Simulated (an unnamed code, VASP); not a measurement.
# Cross-check of SbAs between VASP and the unnamed code, part 2 of 2

Wanted: the spread between two codes on one cell, functional and k mesh. The cell is generated by rule, not measured, and may not be a known phase. The cell is taken from a series of runs on this material, whose earlier steps may have relaxed, scaled, displaced or heated it; both programs get it as it stands.

VASP 6.6.1 and the unnamed code.

So far. Step 2 (unnamed code: single point, PBEsol, pair 1): The run ends at a pressure of -0.89 GPa, with forces up to 0.14 eV/Å.

## (6) VASP: single point, PBEsol, pair 2

Level of this step: PBEsol; plane waves and PAW (Sb, As); invented cell (VASP).

With cell and atoms fixed, the geometry can't cause a difference; cores, projectors, grids and the points listed under the comparison can.

The input, INCAR:

```
SYSTEM = SbAs
PREC = Accurate
ENCUT = 500
EDIFF = 1E-06
NELM = 120
ISMEAR = 1
SIGMA = 0.2
LREAL = .FALSE.
ALGO = Normal
GGA = PS
NBANDS = 28
LORBIT = 11
LWAVE = .FALSE.
LCHARG = .FALSE.
ISIF = 2
LASPH = .TRUE.
GGA_COMPAT = .FALSE.
KPAR = 2
```

The input, POSCAR:

```
SbAs
1.0
   -4.8639947850      0.0000032096      0.0000000000
    0.0000000000      0.0000000000     -6.0103731548
   -0.0000055591     -8.4246860953      0.0000000000
Sb As
4 4
Direct
    0.5792034178      0.0351829437      0.1666666667
    0.9207965822      0.0351829437      0.6666666667
    0.0792034178      0.5351829437      0.3333333333
    0.4207965822      0.5351829437      0.8333333333
    0.5925165466      0.5898170563      0.1666666667
    0.9074834534      0.5898170563      0.6666666667
    0.0925165466      0.0898170563      0.3333333333
    0.4074834534      0.0898170563      0.8333333333
```

The input, KPOINTS:

```
Automatic mesh
0
Gamma
8 6 4
0 0 0
```

PAW data sets: Sb and As (PBE family, release 64).

Started as:

```bash
$ mpirun -np 2 vasp_std
```

Numbers of over 12 decimals in the logs are rounded to 6 here.

Log:

```text
[banner, memory and clock lines left out]
running    2 mpi-ranks, on    1 nodes
[...]
[... a notice as in an earlier step ...]

 LDA part: xc-table for (Slater+PW92), standard interpolation
 POSCAR, INCAR and KPOINTS ok, starting setup
[...]
entering main loop
       N       E                     dE             d eps       ncg     rms          rms(c)
DAV:   1     0.190753217712E+03    0.19075E+03   -0.13830E+04  3360   0.111E+03
DAV:   2    -0.178020579798E+02   -0.20856E+03   -0.20290E+03  4112   0.178E+02
DAV:   3    -0.370264534174E+02   -0.19224E+02   -0.18856E+02  4136   0.582E+01
DAV:   4    -0.375202470961E+02   -0.49379E+00   -0.49002E+00  4288   0.962E+00
[...]
DAV:  12    -0.371546466693E+02    0.21464E-05   -0.12328E-05  4172   0.151E-02    0.703E-03
DAV:  13    -0.371546483917E+02   -0.17224E-05   -0.54411E-06  3516   0.855E-03    0.180E-03
DAV:  14    -0.371546485180E+02   -0.12640E-06   -0.38150E-07  2100   0.284E-03
   1 F= -.37154649E+02 E0= -.37154811E+02  d E =0.486846E-03
```

Parts of OUTCAR (step 6):

```text
  Total       -3.2675495     -2.3251140     -1.1164244      0.0000006      0.0000000     -0.0000000
  in kB      -21.2561446    -15.1253893     -7.2625921      0.0000040      0.0000000     -0.0000000
  external PRESSURE =     -14.5480420 kB  Pullay stress =       0.0000000 kB

 POSITION                                       TOTAL-FORCE (eV/Angst)
 -----------------------------------------------------------------------------------
     -2.81724     -1.40411     -0.21146        -0.117969      0.213787     -0.011295
     -4.47875     -5.61645     -0.21146         0.117969      0.213787     -0.011295
     -0.38525     -2.80823     -3.21665        -0.117969     -0.213787     -0.011295
     -2.04676     -7.02057     -3.21665         0.117969     -0.213787     -0.011295
     -2.88200     -1.40411     -3.54502         0.170100      0.198801      0.011295
     -4.41400     -5.61645     -3.54502        -0.170099      0.198801      0.011295
     -0.45000     -2.80823     -0.53983         0.170099     -0.198801      0.011295
     -1.98200     -7.02057     -0.53983        -0.170100     -0.198801      0.011295
 -----------------------------------------------------------------------------------
    total drift:                               -0.000000     -0.000000     -0.000656

  FREE ENERGIE OF THE ION-ELECTRON SYSTEM (eV)
  ---------------------------------------------------
  free  energy   TOTEN  =       -37.1546485180 eV

  energy  without entropy=      -37.1551353641  energy(sigma->0) =      -37.15481080

[... 2 parts as in an earlier step ...]

[... 1 further part left out ...]
[key lines of the parts left out:]
E-fermi :   4.6228
```

The run ends at a pressure of -1.45 GPa, with forces up to 0.26 eV/Å.

## (7) the unnamed code: single point, PBEsol, pair 2

The same cell, functional, mesh and smearing now go to the unnamed code, which takes its cutoff from its data sets.

The cell is taken from a series of runs on this material, whose earlier steps may have relaxed, scaled, displaced or heated it; both programs get it as it stands.

The input, input.yaml:

```yaml
crystal:
  lattice:
    - [-4.863994785, 3.2096e-06, 0.0]
    - [0.0, 0.0, -6.0103731548]
    - [-5.5591e-06, -8.4246860953, 0.0]
  atoms:
    - { symbol: Sb, position: [0.5792034178, 0.0351829437, 0.1666666667] }
    - { symbol: Sb, position: [0.9207965822, 0.0351829437, 0.6666666667] }
    - { symbol: Sb, position: [1.0792034178, 0.5351829437, 0.3333333333] }
    - { symbol: Sb, position: [0.4207965822, 0.5351829437, 0.8333333333] }
    - { symbol: As, position: [0.5925165466, 0.5898170563, 0.1666666667] }
    - { symbol: As, position: [0.9074834534, 0.5898170563, 0.6666666667] }
    - { symbol: As, position: [1.0925165466, 0.0898170563, 0.3333333333] }
    - { symbol: As, position: [0.4074834534, 0.0898170563, 0.8333333333] }
kpoints:
  mp_grid: { grid: [8, 6, 4] }
hamiltonian:
  xc: pbesol
scf:
  occupations: { method: methfessel_paxton, width: 0.2 }
output:
  forces: true
  stress: true
  eigenvalues: true
```

Started as:

```bash
$ dft run input.yaml --threads 4 --pin off --max-ram 7168MiB --backend cpu --events-out ev --progress --plain --runs-dir out
```

Log:

```text
[...]
Crystal: 8 atoms, lattice volume = 246.291 Å³
Basis set: ecut = 420 eV, 4809 PW (Γ), exchange–correlation on 72×90×120 points (8 copies of the dense FFT grid, shifted against one another)
Bands: 72, of which v1, the nominal top of the filled ones, is band 60 counted from 1 (59 counted from 0)
Symmetry: 4 space group operations
[...]
k-points: 60 of 192 (time reversal used)
[...]
k-point 0: bands = [... 56 lower, 5.7066, 5.7134, 6.3330, 7.2290, 7.5418, 7.7300, 9.4840, 9.6660, ... 8 higher]
  k-point 1: bands = [... 56 lower, 5.5371, 5.6219, 6.6901, 7.2668, 7.7496, 7.7794, 9.3654, 9.4093, ... 8 higher]
  k-point 2: bands = [... 56 lower, 5.4689, 5.4689, 7.1326, 7.1326, 8.0719, 8.0719, 8.8619, 8.8619, ... 8 higher]
  k-point 59: bands = [... 56 lower, 6.5658, 6.5658, 6.6827, 6.6827, 8.3394, 8.3394, 8.5424, 8.5424, ... 8 higher]
[key lines of the parts left out:]
SCF converged after 6 iterations
Free energy (F): -44882.896990 eV
Fermi energy:    7.844312 eV
P = ⅓ Tr σ = -1.5981 GPa (-15.981 kbar)
```

The job ended after 27 s (4 threads of Arm Neoverse V1, shared host; peak memory 1.1 GiB).

The run ends at a pressure of -1.60 GPa, with forces up to 0.25 eV/Å.

## (8) Side by side

What differs besides the data sets and the points named for the pairs above, as far as they apply: the data sets hold 120 valence electrons in the unnamed code (on its default PAW (the set named soft_2) files) and 40 in VASP. Total energies have different zeros and are not compared.

Both answers:

```csv
quantity,unnamed code,VASP,difference
pressure (GPa),-1.60,-1.45,-0.14
```

Forces (eV/Å; atoms numbered as in POSCAR):

```csv
atom,"unnamed code x, y, z","VASP x, y, z"
Sb1,"-0.107, 0.206, 0.022","-0.118, 0.214, -0.011"
Sb2,"0.107, 0.206, 0.022","0.118, 0.214, -0.011"
Sb3,"-0.107, -0.206, 0.022","-0.118, -0.214, -0.011"
Sb4,"0.107, -0.206, 0.022","0.118, -0.214, -0.011"
As5,"0.162, 0.191, -0.022","0.170, 0.199, 0.011"
As6,"-0.162, 0.191, -0.022","-0.170, 0.199, 0.011"
As7,"0.162, -0.191, -0.022","0.170, -0.199, 0.011"
As8,"-0.162, -0.191, -0.022","-0.170, -0.199, 0.011"
```

The forces differ by 21 meV/Å r.m.s., which is 14.1 % of the r.m.s. force of 0.146 eV/Å (both taken over all components).

## (9) the unnamed code: single point, PBEsol, pair 3

A single point takes one fixed geometry, so differences don't come from the geometry; what else differs is listed under the comparison.

The cell is taken from a series of runs on this material, whose earlier steps may have relaxed, scaled, displaced or heated it; both programs get it as it stands.

The input, input.yaml:

```yaml
crystal:
  lattice:
    - [-4.863994785, 3.2096e-06, 0.0]
    - [0.0, 0.0, -6.0103731548]
    - [-5.5591e-06, -8.4246860953, 0.0]
  atoms:
    - { symbol: Sb, position: [0.605604557, 0.0351829437, 0.1666666667] }
    - { symbol: Sb, position: [0.894395443, 0.0351829437, 0.6666666667] }
    - { symbol: Sb, position: [1.105604557, 0.5351829437, 0.3333333333] }
    - { symbol: Sb, position: [0.394395443, 0.5351829437, 0.8333333333] }
    - { symbol: As, position: [0.6233553954, 0.5898170563, 0.1666666667] }
    - { symbol: As, position: [0.8766446046, 0.5898170563, 0.6666666667] }
    - { symbol: As, position: [1.1233553954, 0.0898170563, 0.3333333333] }
    - { symbol: As, position: [0.3766446046, 0.0898170563, 0.8333333333] }
kpoints:
  mp_grid: { grid: [8, 6, 4] }
hamiltonian:
  xc: pbesol
scf:
  occupations: { method: methfessel_paxton, width: 0.2 }
output:
  forces: true
  stress: true
  eigenvalues: true
```

Log:

```text
[...]
Crystal: 8 atoms, lattice volume = 246.291 Å³
Basis set: ecut = 420 eV, 4809 PW (Γ), exchange–correlation on 72×90×120 points (8 copies of the dense FFT grid, shifted against one another)
Bands: 72, of which v1, the nominal top of the filled ones, is band 60 counted from 1 (59 counted from 0)
Symmetry: 4 space group operations
[...]
k-points: 60 of 192 (time reversal used)
[...]
k-point 0: bands = [... 56 lower, 5.5904, 5.6824, 6.6199, 7.0917, 7.4443, 7.6868, 9.1212, 9.3913, ... 8 higher]
  k-point 1: bands = [... 56 lower, 5.5340, 5.5565, 6.8948, 7.2069, 7.6075, 7.7175, 9.1014, 9.5381, ... 8 higher]
  k-point 2: bands = [... 56 lower, 5.4707, 5.4707, 7.1791, 7.1791, 7.9742, 7.9742, 8.8593, 8.8593, ... 8 higher]
  k-point 59: bands = [... 56 lower, 6.5286, 6.5286, 6.6787, 6.6787, 8.2930, 8.2930, 8.5661, 8.5661, ... 8 higher]
[key lines of the parts left out:]
SCF converged after 6 iterations
Free energy (F): -44882.823417 eV
Fermi energy:    7.745049 eV
P = ⅓ Tr σ = -2.4639 GPa (-24.639 kbar)
```

It took 26 s on 4 threads of Arm Neoverse V1, shared host; peak memory 1.1 GiB.

The run ends at a pressure of -2.46 GPa, with forces up to 0.41 eV/Å.

## (10) VASP: single point, PBEsol, pair 3

The same cell, functional, mesh and smearing now go to VASP, with its own data sets.

INCAR is that of step 6.

The input, POSCAR:

```
SbAs
1.0
   -4.8639947850      0.0000032096      0.0000000000
    0.0000000000      0.0000000000     -6.0103731548
   -0.0000055591     -8.4246860953      0.0000000000
Sb As
4 4
Direct
    0.6056045570      0.0351829437      0.1666666667
    0.8943954430      0.0351829437      0.6666666667
    0.1056045570      0.5351829437      0.3333333333
    0.3943954430      0.5351829437      0.8333333333
    0.6233553954      0.5898170563      0.1666666667
    0.8766446046      0.5898170563      0.6666666667
    0.1233553954      0.0898170563      0.3333333333
    0.3766446046      0.0898170563      0.8333333333
```

KPOINTS is that of step 6.

Started as:

```bash
$ mpirun -np 2 vasp_std
```

Log:

```text
[... set-up lines as in an earlier step ...]
 entering main loop
       N       E                     dE             d eps       ncg     rms          rms(c)
DAV:   1     0.189373855314E+03    0.18937E+03   -0.13816E+04  3360   0.111E+03
DAV:   2    -0.179912675417E+02   -0.20737E+03   -0.20178E+03  4100   0.178E+02
DAV:   3    -0.369727838451E+02   -0.18982E+02   -0.18624E+02  4164   0.579E+01
DAV:   4    -0.374494182555E+02   -0.47663E+00   -0.47328E+00  4296   0.943E+00
[...]
DAV:  12    -0.370810708039E+02    0.17766E-05   -0.12048E-05  4156   0.147E-02    0.603E-03
DAV:  13    -0.370810719591E+02   -0.11551E-05   -0.34512E-06  3212   0.720E-03    0.157E-03
DAV:  14    -0.370810721748E+02   -0.21577E-06   -0.26320E-07  2120   0.242E-03
   1 F= -.37081072E+02 E0= -.37081376E+02  d E =0.910864E-03
```

Parts of OUTCAR (step 10):

```text
  Total       -5.3710339     -3.4521000     -1.9057033      0.0000013      0.0000000      0.0000000
  in kB      -34.9397833    -22.4566870    -12.3970285      0.0000082      0.0000000      0.0000000
  external PRESSURE =     -23.2644996 kB  Pullay stress =       0.0000000 kB

 POSITION                                       TOTAL-FORCE (eV/Angst)
 -----------------------------------------------------------------------------------
     -2.94566     -1.40411     -0.21146        -0.148583      0.305444      0.016452
     -4.35034     -5.61645     -0.21146         0.148584      0.305444      0.016452
     -0.51366     -2.80823     -3.21665        -0.148584     -0.305444      0.016452
     -1.91834     -7.02057     -3.21665         0.148583     -0.305444      0.016452
     -3.03200     -1.40411     -3.54502         0.305766      0.291575     -0.016452
     -4.26400     -5.61645     -3.54502        -0.305766      0.291575     -0.016452
     -0.60000     -2.80823     -0.53983         0.305766     -0.291575     -0.016452
     -1.83200     -7.02057     -0.53983        -0.305766     -0.291575     -0.016452
 -----------------------------------------------------------------------------------
    total drift:                               -0.000000     -0.000000     -0.000786

  FREE ENERGIE OF THE ION-ELECTRON SYSTEM (eV)
  ---------------------------------------------------
  free  energy   TOTEN  =       -37.0810721748 eV

  energy  without entropy=      -37.0819830388  energy(sigma->0) =      -37.08137580

[... 2 parts as in an earlier step ...]

[... 1 further part left out ...]
[key lines of the parts left out:]
E-fermi :   4.5233
```

The run ends at a pressure of -2.33 GPa, with forces up to 0.42 eV/Å.

## (11) Differences

What differs besides the data sets and the points named for the pairs above, as far as they apply: the data sets hold 120 valence electrons in the unnamed code (on its default PAW (the set named soft_2) files) and 40 in VASP. Total energies have different zeros and are not compared.

Both answers:

```csv
quantity,unnamed code,VASP,difference
pressure (GPa),-2.46,-2.33,-0.14
```

Forces (eV/Å; atoms numbered as in POSCAR):

```csv
atom,"unnamed code x, y, z","VASP x, y, z"
Sb1,"-0.136, 0.294, 0.049","-0.149, 0.305, 0.016"
Sb2,"0.136, 0.294, 0.049","0.149, 0.305, 0.016"
Sb3,"-0.136, -0.294, 0.049","-0.149, -0.305, 0.016"
Sb4,"0.136, -0.294, 0.049","0.149, -0.305, 0.016"
As5,"0.294, 0.280, -0.049","0.306, 0.292, -0.016"
As6,"-0.294, 0.280, -0.049","-0.306, 0.292, -0.016"
As7,"0.294, -0.280, -0.049","0.306, -0.292, -0.016"
As8,"-0.294, -0.280, -0.049","-0.306, -0.292, -0.016"
```

The forces differ by 21 meV/Å r.m.s., which is 9.5 % of the r.m.s. force of 0.222 eV/Å (both taken over all components).

## (12) Summary of results

| Property | Result |
| --- | --- |
| r.m.s. force difference (single point, PBEsol, pair 1) | 20 meV/Å |
| r.m.s. force difference (single point, PBEsol, pair 2) | 21 meV/Å |
| r.m.s. force difference (single point, PBEsol, pair 3) | 9.5 % of the r.m.s. force |

What this shows: The r.m.s. force difference is 9.5 % of the r.m.s. force (single point, PBEsol, pair 3), beyond the 3 % picked in this series as the mark of a large difference. The data sets hold unlike numbers of valence electrons (120 in the unnamed code and 40 in VASP), so part of the differences may come from the potentials. Single point, PBEsol, pair 1, VASP with the data sets Sb_d_GW and As_d and a cutoff of 600 eV: r.m.s. force difference goes from 20 to 0.83 meV/Å; the difference in pressure goes from -0.15 to 0.0100 GPa. What causes the difference of the single point, PBEsol, pair 2 pair stays open here. What causes the difference of the single point, PBEsol, pair 3 pair stays open here. How closely two codes agree says nothing of how well the functional describes the real material.

[Lines on the potential files, build, host, timing and source positions are cut from VASP's logs without a mark.]

[Logs are printed without paths, hosts, clocks, repeated set-up lines and the standing remarks that a program may print on its own settings, such as how far it seeks lower states.]

[Hosts, paths, dates, database ids (printed as entryN), source tags and the programs' standing remarks are cut or masked in the printed files.]

[VASP runs that did not converge can be left out without a line of their own.]
